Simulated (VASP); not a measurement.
All values below come from PBE GGA, VASP's PBE PAW potentials (set 64) (plane waves; VASP 6.6.1).

Input for VASP

**INCAR**
```
SYSTEM = Te
PREC = Accurate
ENCUT = 300
EDIFF = 1E-6
NELM = 100
ALGO = Normal
LREAL = .FALSE.
LASPH = .TRUE.
ISMEAR = 0
SIGMA = 0.1
GGA = PE
LMAXMIX = 4
LWAVE = .FALSE.
LCHARG = .FALSE.
ISIF = 2
```

File KPOINTS:
```
Automatic mesh
0
Gamma
7 7 5
0 0 0
```

File POSCAR:
```
Te
1
    4.6013500000     0.0000000000     0.0000000000
   -2.3006750000     3.9848860000     0.0000000000
    0.0000000000     0.0000000000     5.9000600000
Te
3
Direct
  0.2471170000  -0.0075260000   0.3318140000
  0.0026940000   0.2535320000   0.6624530000
  0.7501890000   0.7539940000   0.0057330000
```

POTCAR, in this order: Te (PBE.64 set). Program: vasp_std.

Output of the run:

OSZICAR:
```
       N       E                     dE             d eps       ncg     rms          rms(c)
DAV:   1     0.577926002424E+02    0.57793E+02   -0.47445E+03  3198   0.703E+02
DAV:   2    -0.559682587885E+01   -0.63389E+02   -0.61028E+02  4257   0.131E+02
DAV:   3    -0.933060850578E+01   -0.37338E+01   -0.37161E+01  3718   0.369E+01
DAV:   4    -0.940538313065E+01   -0.74775E-01   -0.74755E-01  4623   0.629E+00
DAV:   5    -0.940577207306E+01   -0.38894E-03   -0.38893E-03  3803   0.397E-01    0.118E+01
DAV:   6    -0.938099095797E+01    0.24781E-01   -0.25898E-02  3373   0.108E+00    0.754E+00
DAV:   7    -0.937632794384E+01    0.46630E-02   -0.55383E-02  3363   0.161E+00    0.305E-01
DAV:   8    -0.937536013433E+01    0.96781E-03   -0.86974E-03  3238   0.595E-01    0.262E-01
DAV:   9    -0.937536227051E+01   -0.21362E-05   -0.37029E-04  4196   0.131E-01    0.909E-02
DAV:  10    -0.937541390604E+01   -0.51636E-04   -0.54367E-05  3253   0.531E-02    0.140E-02
DAV:  11    -0.937541515656E+01   -0.12505E-05   -0.11213E-05  3513   0.225E-02    0.135E-02
DAV:  12    -0.937541579220E+01   -0.63564E-06   -0.16340E-06  2349   0.886E-03
   1 F= -.93754158E+01 E0= -.93754158E+01  d E =-.773283E-09
```

OUTCAR:
```
------------------------ aborting loop because EDIFF is reached ----------------------------------------
  FORCE on cell =-STRESS in cart. coord.  units (eV):
  Direction    XX          YY          ZZ          XY          YZ          ZX
  --------------------------------------------------------------------------------------
  Total        1.0277386      0.6498167      1.3703398      0.1533407      0.4141760      0.2835430
  in kB       15.2207357      9.6237400     20.2946355      2.2709650      6.1339169      4.1992522
  external PRESSURE =      15.0463704 kB  Pullay stress =       0.0000000 kB
  volume of cell :      108.18
      direct lattice vectors                 reciprocal lattice vectors
     4.601350000  0.000000000  0.000000000     0.217327523  0.125474104  0.000000000
    -2.300675000  3.984886000  0.000000000     0.000000000  0.250948208  0.000000000
     0.000000000  0.000000000  5.900060000     0.000000000  0.000000000  0.169489802
 POSITION                                       TOTAL-FORCE (eV/Angst)
 -----------------------------------------------------------------------------------
     -1.14629      3.95490      1.95772         0.539518      0.130640      0.153553
     -0.57090      1.01030      3.90851        -0.237194      0.289515      0.193151
      1.71719      3.00458      0.03383        -0.302324     -0.420155     -0.346704
 -----------------------------------------------------------------------------------
    total drift:                               -0.000017     -0.000220     -0.000033
  FREE ENERGIE OF THE ION-ELECTRON SYSTEM (eV)
  ---------------------------------------------------
  free  energy   TOTEN  =        -9.3754157922 eV

  energy  without entropy=       -9.3754157914  energy(sigma->0) =       -9.37541579
```
(Selected blocks of OUTCAR.)

The structure comes from a computed database's Te entry; how it stands against other phases isn't given here. The cell was not relaxed at this level, atoms are displaced from their ideal sites.
